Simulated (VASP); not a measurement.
**Nb₂O₅ (space group C2/m): computed properties**

Level of theory: r2SCAN meta-GGA, VASP's PBE PAW potentials (set 64) (plane waves; VASP).

For Nb2O5, the space group comes out as C2/m (12) and the cell comes out as a = 12.897 Å, b = 3.824 Å, c = 3.978 Å, α = γ = 90.00°, β = 90.73°. The volume per atom comes out as 14.01 Å³/atom, the band gap (over mesh and band path) is 2.69 eV and the smallest direct gap (over mesh and band path) is 3.31 eV. The band-edge character comes out as indirect, L2 to Y2. The density is 4.50 g/cm³.

```cif
data_Nb2O5
_chemical_formula_sum 'Nb2 O5'
_space_group_name_H-M_alt 'P 1'
_space_group_IT_number 1
_cell_length_a 6.72574
_cell_length_b 6.72574
_cell_length_c 3.97790
_cell_angle_alpha 90.696
_cell_angle_beta 90.696
_cell_angle_gamma 33.031
loop_
_space_group_symop_operation_xyz
  'x, y, z'
loop_
_atom_site_label
_atom_site_type_symbol
_atom_site_fract_x
_atom_site_fract_y
_atom_site_fract_z
_atom_site_occupancy
Nb1 Nb 0.85367 0.85367 0.93391 1
Nb2 Nb 0.14633 0.14633 0.06609 1
O1 O 0.85114 0.85114 0.48695 1
O2 O 0.14886 0.14886 0.51305 1
O3 O 0.00000 0.00000 0.00000 1
O4 O 0.68478 0.68478 0.00483 1
O5 O 0.31522 0.31522 0.99517 1
```

The structure comes from a computed database's Nb2O5 entry (C2/m); how it stands against other phases isn't given here. It was relaxed first. Symmetry was kept, so distortions that lower it aren't found.
